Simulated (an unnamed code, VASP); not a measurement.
# Cross-check of HfS2 between VASP and the unnamed code, part 2 of 3

One calculation is typed for both programs; each brings its own data sets. How far apart do they land? The cell is taken from a series of runs on this material, whose earlier steps may have relaxed, scaled, displaced or heated it; both programs get it as it stands.

VASP 6.6.1 and the unnamed code.

So far: Starting point; the unnamed code: zone-centre phonons, PBE, pair 1.

## (3) VASP: zone-centre phonons, PBE, pair 1

Level of this step: PBE; plane waves and PAW (Hf_pv, S) (VASP).

The same cell, functional and mesh now go to VASP, with its own data sets.

Lines of VASP's logs that name or quote its potential files are left out.

INCAR

```
SYSTEM = HfS2
PREC = Accurate
ENCUT = 500
EDIFF = 1E-08
NELM = 120
ISMEAR = 0
SIGMA = 0.01
LREAL = .FALSE.
ALGO = Normal
GGA = PE
NBANDS = 17
LASPH = .TRUE.
LORBIT = 11
LWAVE = .FALSE.
LCHARG = .FALSE.
ISIF = 2
IBRION = 8
GGA_COMPAT = .FALSE.
EFERMI = MIDGAP
NELMDL = -8
KPAR = 2
```

POSCAR

```
HfS2
1.0
    3.5423704303      0.0000000000      0.0000000000
   -1.7711852151      3.0677827822      0.0000000000
    0.0000000000      0.0000000000     29.5040000000
Hf S
1 2
Direct
    0.0000000000      0.0000000000      0.3389370933
    0.3333333333      0.6666666667      0.3896024562
    0.6666666667      0.3333333333      0.2882717304
```

KPOINTS

```
Automatic mesh
0
Gamma
9 9 1
0 0 0
```

The projector-augmented-wave data sets are Hf_pv and S (PBE family, release 64).

Run with:

```bash
$ mpirun -np 2 vasp_std
```

Numbers of over 12 decimals in the logs are rounded to 6 here.

Output:

```text
[banner, memory and clock lines left out]
running    2 mpi-ranks, on    1 nodes
 distrk:  each k-point on    1 cores,    2 groups
 distr:  one band on    1 cores,    1 groups

 POSCAR found type information on POSCAR HfS
 POSCAR found :  2 types and       3 ions
 LDA part: xc-table for (Slater+PW92), standard interpolation
 POSCAR, INCAR and KPOINTS ok, starting setup
 FFT: planning ... GRIDC
 FFT: planning ... GRID_SOFT
 FFT: planning ... GRID
 WAVECAR not read
 entering main loop
       N       E                     dE             d eps       ncg     rms          rms(c)
DAV:   1     0.115554026735E+03    0.11555E+03   -0.91439E+03   504   0.897E+02
DAV:   2    -0.932834819908E+01   -0.12488E+03   -0.12041E+03   587   0.170E+02
DAV:   3    -0.243369476568E+02   -0.15009E+02   -0.14960E+02   531   0.584E+01
DAV:   4    -0.245913170619E+02   -0.25437E+00   -0.25364E+00   598   0.946E+00
DAV:   5    -0.245977428719E+02   -0.64258E-02   -0.64196E-02   600   0.143E+00
DAV:   6    -0.245980429413E+02   -0.30007E-03   -0.29998E-03   607   0.310E-01
DAV:   7    -0.245980573336E+02   -0.14392E-04   -0.14391E-04   600   0.644E-02
DAV:   8    -0.245980581548E+02   -0.82125E-06   -0.82114E-06   607   0.154E-02    0.519E+01
DAV:   9    -0.229839291722E+02    0.16141E+01   -0.47055E+00   470   0.104E+01    0.382E+01
DAV:  10    -0.229972684589E+02   -0.13339E-01   -0.24404E+00   547   0.894E+00    0.945E+00
DAV:  11    -0.228680853695E+02    0.12918E+00   -0.52353E-01   509   0.422E+00    0.268E+00
DAV:  12    -0.228651657497E+02    0.29196E-02   -0.53156E-02   583   0.131E+00    0.423E-01
DAV:  13    -0.228648675030E+02    0.29825E-03   -0.39273E-03   557   0.343E-01    0.344E-01
DAV:  14    -0.228644489444E+02    0.41856E-03   -0.54466E-04   595   0.129E-01    0.211E-01
[...]
DAV:  22    -0.228650652842E+02   -0.21567E-04   -0.97667E-07   484   0.243E-03    0.111E-03
DAV:  23    -0.228650697784E+02   -0.44942E-05   -0.72320E-08   573   0.799E-04    0.819E-04
DAV:  24    -0.228650744436E+02   -0.46653E-05   -0.14420E-07   510   0.897E-04    0.139E-03
DAV:  25    -0.228650756312E+02   -0.11876E-05   -0.18500E-08   510   0.341E-04    0.727E-04
DAV:  26    -0.228650761790E+02   -0.54777E-06   -0.30308E-09   487   0.253E-04    0.216E-04
DAV:  27    -0.228650763207E+02   -0.14174E-06   -0.56089E-10   402   0.120E-04    0.209E-04
DAV:  28    -0.228650763661E+02   -0.45391E-07    0.48566E-11   413   0.638E-05    0.557E-05
DAV:  29    -0.228650763741E+02   -0.79713E-08    0.20552E-10   387   0.298E-05
   1 F= -.22865076E+02 E0= -.22865076E+02  d E =0.000000E+00
 Linear response reoptimize wavefunctions to high precision
DAV:   1    -0.228650763757E+02   -0.16234E-08    0.24332E-10   406   0.107E-05
DAV:   2    -0.228650763757E+02   -0.24556E-10    0.24208E-10   299   0.418E-06
 Linear response DOF=           4
 Linear response progress:
  Degree of freedom:   1/  4
       N       E                     dE             d eps       ncg     rms          rms(c)
RMM:   1    -0.221186686781E+00   -0.22119E+00    0.37150E+00   962   0.119E+01
RMM:   2    -0.222719315813E+00   -0.15326E-02   -0.37482E-02  1329   0.128E+00    0.498E-01
RMM:   3    -0.222147646946E+00    0.57167E-03   -0.16281E-03  1692   0.205E-01    0.209E-01
RMM:   4    -0.221718779720E+00    0.42887E-03   -0.16015E-04  1775   0.766E-02    0.132E-01
RMM:   5    -0.221296454732E+00    0.42232E-03   -0.49265E-05  1693   0.484E-02    0.102E-02
RMM:   6    -0.221268713374E+00    0.27741E-04   -0.98160E-06  1873   0.114E-02    0.592E-03
RMM:   7    -0.221272643919E+00   -0.39305E-05   -0.75286E-07  1806   0.492E-03    0.472E-03
RMM:   8    -0.221266838356E+00    0.58056E-05    0.50449E-06  1846   0.193E-03    0.162E-03
RMM:   9    -0.221266155362E+00    0.68299E-06    0.25398E-06  1950   0.703E-04    0.194E-04
RMM:  10    -0.221266189519E+00   -0.34157E-07    0.12328E-06  2008   0.255E-04    0.128E-04
RMM:  11    -0.221266295783E+00   -0.10626E-06    0.69763E-07  1985   0.129E-04    0.521E-05
RMM:  12    -0.221266283017E+00    0.12766E-07    0.45242E-07  1948   0.710E-05    0.514E-06
RMM:  13    -0.221266270846E+00    0.12171E-07    0.21429E-07  1895   0.416E-05    0.273E-05
RMM:  14    -0.221266263047E+00    0.77991E-08    0.14289E-07  1976   0.263E-05    0.104E-05
RMM:  15    -0.221266256989E+00    0.60575E-08    0.11187E-07  1754   0.189E-05    0.271E-06
RMM:  16    -0.221266250816E+00    0.61735E-08    0.46107E-08  1676   0.152E-05    0.937E-07
 first order change of Fermi-energy   0.60757E-03
 force on displaced ion       1 direction 1 :  -3.563   0.000   0.000
 Linear response progress:
  Degree of freedom:   2/  4
       N       E                     dE             d eps       ncg     rms          rms(c)
RMM:   1    -0.283504375531E+00   -0.28350E+00    0.37575E+00   460   0.118E+01
RMM:   2    -0.285121097395E+00   -0.16167E-02   -0.40382E-02   636   0.132E+00    0.468E-01
RMM:   3    -0.283781059116E+00    0.13400E-02   -0.26334E-03   790   0.255E-01    0.269E-01
RMM:   4    -0.283234110020E+00    0.54695E-03   -0.30593E-04   838   0.936E-02    0.178E-01
RMM:   5    -0.282700401535E+00    0.53371E-03   -0.25503E-04   821   0.864E-02    0.261E-02
RMM:   6    -0.282709459321E+00   -0.90578E-05   -0.22605E-05   862   0.231E-02    0.177E-02
RMM:   7    -0.282761351835E+00   -0.51893E-04   -0.96429E-06   803   0.155E-02    0.867E-03
RMM:   8    -0.282751671403E+00    0.96804E-05    0.32865E-06   804   0.592E-03    0.462E-03
RMM:   9    -0.282752405274E+00   -0.73387E-06    0.26245E-06   823   0.312E-03    0.122E-03
RMM:  10    -0.282753156092E+00   -0.75082E-06    0.22671E-06   854   0.122E-03    0.636E-04
RMM:  11    -0.282752374349E+00    0.78174E-06    0.83772E-06   803   0.112E-03    0.471E-04
RMM:  12    -0.282752101804E+00    0.27254E-06    0.50441E-06   853   0.597E-04    0.189E-04
RMM:  13    -0.282752667018E+00   -0.56521E-06    0.43836E-06   822   0.518E-04    0.148E-04
RMM:  14    -0.282752631885E+00    0.35133E-07    0.20933E-06   871   0.174E-04    0.134E-04
RMM:  15    -0.282752692476E+00   -0.60591E-07    0.13677E-06   839   0.185E-04    0.433E-05
RMM:  16    -0.282752678522E+00    0.13954E-07    0.71739E-07   836   0.150E-04    0.461E-05
RMM:  17    -0.282752652621E+00    0.25901E-07    0.49795E-07   846   0.694E-05    0.103E-05
RMM:  18    -0.282752655536E+00   -0.29153E-08    0.23246E-07   830   0.455E-05    0.103E-05
RMM:  19    -0.282752649424E+00    0.61128E-08    0.91224E-08   816   0.264E-05    0.831E-06
 first order change of Fermi-energy   0.60515E-03
 force on displaced ion       1 direction 3 :  -0.000   0.000 -19.233
 Linear response progress:
  Degree of freedom:   3/  4
       N       E                     dE             d eps       ncg     rms          rms(c)
RMM:   1    -0.101760505216E+00   -0.10176E+00    0.18440E-02  3449   0.191E+00
RMM:   2    -0.102092556501E+00   -0.33205E-03   -0.32180E-03  2384   0.346E-01    0.463E-01
RMM:   3    -0.102495597370E+00   -0.40304E-03   -0.45462E-04  2463   0.109E-01    0.276E-01
RMM:   4    -0.103235611153E+00   -0.74001E-03   -0.38004E-04  2406   0.961E-02    0.250E-02
RMM:   5    -0.103059426130E+00    0.17619E-03   -0.26955E-05  2483   0.265E-02    0.148E-02
RMM:   6    -0.103036298095E+00    0.23128E-04   -0.28435E-06  2589   0.862E-03    0.672E-03
RMM:   7    -0.103076503559E+00   -0.40205E-04   -0.11189E-06  2392   0.487E-03    0.250E-03
RMM:   8    -0.103069987684E+00    0.65159E-05    0.13775E-08  2582   0.116E-03    0.185E-03
RMM:   9    -0.103069565773E+00    0.42191E-06    0.21331E-08  2634   0.297E-04    0.174E-03
RMM:  10    -0.103066457778E+00    0.31080E-05    0.16092E-08  2347   0.758E-04    0.200E-03
RMM:  11    -0.103063463293E+00    0.29945E-05   -0.21500E-07  2479   0.396E-04    0.573E-04
RMM:  12    -0.103063740809E+00   -0.27752E-06   -0.25425E-07  2516   0.958E-05    0.286E-04
RMM:  13    -0.103064100719E+00   -0.35991E-06    0.60475E-08  2545   0.569E-05    0.431E-05
RMM:  14    -0.103064251114E+00   -0.15039E-06    0.14868E-07  2557   0.352E-05    0.381E-05
RMM:  15    -0.103064182817E+00    0.68297E-07    0.85590E-08  2544   0.165E-05    0.238E-06
RMM:  16    -0.103064187130E+00   -0.43128E-08   -0.22516E-08  2508   0.935E-06    0.193E-06
 first order change of Fermi-energy   0.71858E-01
 force on displaced ion       2 direction 1 :  -4.586   0.001   0.002
 Linear response progress:
  Degree of freedom:   4/  4
       N       E                     dE             d eps       ncg     rms          rms(c)
RMM:   1    -0.147907719542E+00   -0.14791E+00    0.13208E-02   999   0.191E+00
RMM:   2    -0.145665029185E+00    0.22427E-02   -0.33305E-03   691   0.348E-01    0.628E-01
RMM:   3    -0.145650371440E+00    0.14658E-04   -0.60843E-04   715   0.112E-01    0.334E-01
RMM:   4    -0.145803221649E+00   -0.15285E-03   -0.14895E-04   717   0.538E-02    0.634E-02
RMM:   5    -0.145785727724E+00    0.17494E-04   -0.92822E-06   748   0.150E-02    0.164E-02
RMM:   6    -0.145720101475E+00    0.65626E-04   -0.45342E-06   660   0.894E-03    0.415E-03
RMM:   7    -0.145733105664E+00   -0.13004E-04   -0.21955E-07   702   0.249E-03    0.277E-03
RMM:   8    -0.145742700119E+00   -0.95945E-05   -0.54858E-07   704   0.238E-03    0.149E-03
RMM:   9    -0.145737705059E+00    0.49951E-05    0.17680E-08   667   0.846E-04    0.700E-04
RMM:  10    -0.145735312298E+00    0.23928E-05    0.12518E-08   755   0.628E-04    0.243E-04
RMM:  11    -0.145736314649E+00   -0.10024E-05   -0.86660E-08   723   0.220E-04    0.117E-04
RMM:  12    -0.145735668386E+00    0.64626E-06    0.21373E-07   781   0.420E-04    0.115E-04
RMM:  13    -0.145735332256E+00    0.33613E-06    0.15260E-07   735   0.106E-04    0.698E-05
RMM:  14    -0.145735124656E+00    0.20760E-06   -0.14857E-07   785   0.117E-04    0.346E-05
RMM:  15    -0.145735129341E+00   -0.46848E-08    0.22028E-07   775   0.557E-05    0.221E-05
RMM:  16    -0.145735203148E+00   -0.73808E-07   -0.38471E-08   798   0.640E-05    0.153E-05
RMM:  17    -0.145735203218E+00   -0.70135E-10    0.28135E-07   757   0.289E-05    0.880E-06
RMM:  18    -0.145735179681E+00    0.23537E-07    0.11865E-07   774   0.449E-05    0.198E-06
RMM:  19    -0.145735183700E+00   -0.40192E-08    0.47016E-08   688   0.195E-05    0.152E-06
 first order change of Fermi-energy  -0.24956E+00
 force on displaced ion       2 direction 3 :   0.000  -0.000 -11.257
 Linear response finished
```

From OUTCAR (step 3):

```text
ion  position               nearest neighbor table
   1  0.000  0.000  0.339-   3 2.53   2 2.53   3 2.53   2 2.53   3 2.53   2 2.53
   2  0.333  0.667  0.390-   1 2.53   1 2.53   1 2.53
   3  0.667  0.333  0.288-   1 2.53   1 2.53   1 2.53

  LATTYP: Found a hexagonal cell.
 ALAT       =     3.5423704303
 C/A-ratio  =     8.3288861457

 Subroutine GETGRP returns: Found 12 space group operations
 (whereof  6 operations were pure point group operations)

The static configuration has the point symmetry C_3v.
 The point group associated with its full space group is D_3d.

 Found     12 irreducible k-points:

   k-points           NKPTS =     12   k-points in BZ     NKDIM =     12   number of bands    NBANDS=     17

   dimension x,y,z NGX =    28 NGY =   28 NGZ =  216
   dimension x,y,z NGXF=    56 NGYF=   56 NGZF=  432

   ENCUT  =  500.0 eV  36.75 Ry    6.06 a.u.   6.46  6.46 53.79*2*pi/ulx,y,z

   NELECT =      22.0000    total number of electrons

 k-points in reciprocal lattice and weights: Automatic mesh
   0.00000000  0.00000000  0.00000000       0.012
   0.11111111  0.00000000  0.00000000       0.074
   0.22222222  0.00000000  0.00000000       0.074
   0.33333333  0.00000000  0.00000000       0.074
   0.44444444  0.00000000  0.00000000       0.074
   0.11111111  0.11111111  0.00000000       0.074
   0.22222222  0.11111111  0.00000000       0.148
   0.33333333  0.11111111  0.00000000       0.148
   0.44444444  0.11111111  0.00000000       0.074
   0.22222222  0.22222222  0.00000000       0.074
   0.33333333  0.22222222  0.00000000       0.148
   0.33333333  0.33333333  0.00000000       0.025

 average (electrostatic) potential at core
       1 -46.6154       2 -94.7190       3 -94.7190

  Total        1.9334658      1.9334658     -0.2248483      0.0000000     -0.0000000      0.0000000
  in kB        9.6615676      9.6615676     -1.1235714      0.0000000     -0.0000000      0.0000000
  external PRESSURE =       6.0665213 kB  Pullay stress =       0.0000000 kB

  energy-cutoff  :      500.00
  volume of cell :      320.63
      direct lattice vectors                 reciprocal lattice vectors
     3.542370430  0.000000000  0.000000000     0.282296846  0.162984160  0.000000000
    -1.771185215  3.067782782  0.000000000     0.000000000  0.325968320  0.000000000
     0.000000000  0.000000000 29.504000000     0.000000000  0.000000000  0.033893709

 POSITION                                       TOTAL-FORCE (eV/Angst)
 -----------------------------------------------------------------------------------
      0.00000      0.00000     10.00000         0.000000      0.000000      0.000000
     -0.00000      2.04519     11.49483         0.000000     -0.000000     -0.067471
      1.77119      1.02259      8.50517        -0.000000      0.000000      0.067471
 -----------------------------------------------------------------------------------
    total drift:                               -0.000000      0.000000     -0.000005

 Eigenvectors and eigenvalues of the dynamical matrix
 ----------------------------------------------------

   1 f  =    9.985173 THz    62.738693 2PiTHz  333.069525 cm-1    41.295339 meV
             X         Y         Z           dx          dy          dz
      0.000000  0.000000 10.000000     0.000000    0.000000   -0.513936
     -0.000000  2.045189 11.494831     0.000000    0.000000    0.606576
      1.771185  1.022594  8.505169    -0.000000   -0.000000    0.606576

   2 f  =    9.910885 THz    62.271930 2PiTHz  330.591554 cm-1    40.988110 meV
             X         Y         Z           dx          dy          dz
      0.000000  0.000000 10.000000     0.000000    0.000000   -0.000000
     -0.000000  2.045189 11.494831     0.000000    0.000000    0.707107
      1.771185  1.022594  8.505169    -0.000000   -0.000000   -0.707107

   3 f  =    7.510396 THz    47.189207 2PiTHz  250.519830 cm-1    31.060486 meV
             X         Y         Z           dx          dy          dz
      0.000000  0.000000 10.000000     0.000000   -0.000000    0.000000
     -0.000000  2.045189 11.494831    -0.659085   -0.256137    0.000000
      1.771185  1.022594  8.505169     0.659085    0.256137    0.000000

   4 f  =    7.510396 THz    47.189207 2PiTHz  250.519830 cm-1    31.060486 meV
             X         Y         Z           dx          dy          dz
      0.000000  0.000000 10.000000    -0.000000    0.000000    0.000000
     -0.000000  2.045189 11.494831     0.256137   -0.659085    0.000000
      1.771185  1.022594  8.505169    -0.256137    0.659085    0.000000

   5 f  =    4.287184 THz    26.937171 2PiTHz  143.005063 cm-1    17.730360 meV
             X         Y         Z           dx          dy          dz
      0.000000  0.000000 10.000000     0.480240    0.186636   -0.000000
     -0.000000  2.045189 11.494831    -0.564869   -0.219526   -0.000000
      1.771185  1.022594  8.505169    -0.564869   -0.219526   -0.000000

   6 f  =    4.287184 THz    26.937171 2PiTHz  143.005063 cm-1    17.730360 meV
             X         Y         Z           dx          dy          dz
      0.000000  0.000000 10.000000    -0.186636    0.480240   -0.000000
     -0.000000  2.045189 11.494831     0.219526   -0.564869   -0.000000
      1.771185  1.022594  8.505169     0.219526   -0.564869   -0.000000

   7 f/i=    0.002252 THz     0.014151 2PiTHz    0.075127 cm-1     0.009315 meV
             X         Y         Z           dx          dy          dz
      0.000000  0.000000 10.000000    -0.000000    0.000000    0.857829
     -0.000000  2.045189 11.494831    -0.000000    0.000000    0.363407
      1.771185  1.022594  8.505169    -0.000000    0.000000    0.363407

   8 f/i=    0.005511 THz     0.034624 2PiTHz    0.183811 cm-1     0.022790 meV
             X         Y         Z           dx          dy          dz
      0.000000  0.000000 10.000000    -0.111608   -0.849753    0.000000
     -0.000000  2.045189 11.494831    -0.047443   -0.361221    0.000000
      1.771185  1.022594  8.505169    -0.047443   -0.361221    0.000000

   9 f/i=    0.005511 THz     0.034624 2PiTHz    0.183811 cm-1     0.022790 meV
             X         Y         Z           dx          dy          dz
      0.000000  0.000000 10.000000    -0.849753    0.111608   -0.000000
     -0.000000  2.045189 11.494831    -0.361221    0.047443   -0.000000
      1.771185  1.022594  8.505169    -0.361221    0.047443   -0.000000

 ELASTIC MODULI CONTR FROM IONIC RELAXATION (kBar)
 Direction    XX          YY          ZZ          XY          YZ          ZX
 --------------------------------------------------------------------------------
 XX         -94.0613    -57.1332   -147.9810     -0.0000     56.6477      0.0000
 YY         -57.1332    -94.0613   -147.9810     -0.0000    -56.6477     -0.0000
 ZZ        -147.9810   -147.9810   -289.6716     -0.0000     -0.0000      0.0000
 XY          -0.0000     -0.0000     -0.0000    -18.4640     -0.0000     52.0649
 YZ          56.6477    -56.6477     -0.0000     -0.0000   -173.7953     -0.0000
 ZX           0.0000     -0.0000      0.0000     52.0649     -0.0000   -146.8127
 --------------------------------------------------------------------------------
```

## (4) Side by side

Known differences besides the potentials themselves: fixed occupations in the unnamed code, narrow Gaussian smearing in VASP; the unnamed code cuts the interaction across the vacuum, VASP repeats the sheet without a dipole correction; the data sets hold 38 valence electrons in the unnamed code (on its PAW soft_1 files) and 22 in VASP; the cutoff is 420 eV in the unnamed code and 500 eV in VASP. Total energies have different zeros and are not compared.

Both answers:

```tsv
quantity	unnamed code	VASP	difference
optical mode 1 to 2 (cm⁻¹)	145.1	143.0	+1.49 %
optical mode 3 to 4 (cm⁻¹)	251.3	250.5	+0.32 %
optical mode 5 (cm⁻¹)	330.4	330.6	-0.05 %
optical mode 6 (cm⁻¹)	333.4	333.1	+0.11 %
```

Modes are paired by rising frequency, not by their patterns, so a pair may set unlike modes beside each other; they are those without the splitting of longitudinal modes. Where the cell holds vacuum, a pressure given here is an average over it and none of the material.

(Part 2 of 3 ends here.)

[Lines on the potential files, build, host, timing and source positions are cut from VASP's logs without a mark.]

[Logs are printed without paths, hosts, clocks, repeated set-up lines and the standing remarks that a program may print on its own settings, such as how far it seeks lower states.]

[Hosts, paths, dates, database ids (printed as entryN), source tags and the programs' standing remarks are cut or masked in the printed files.]

[VASP runs that did not converge can be left out without a line of their own.]
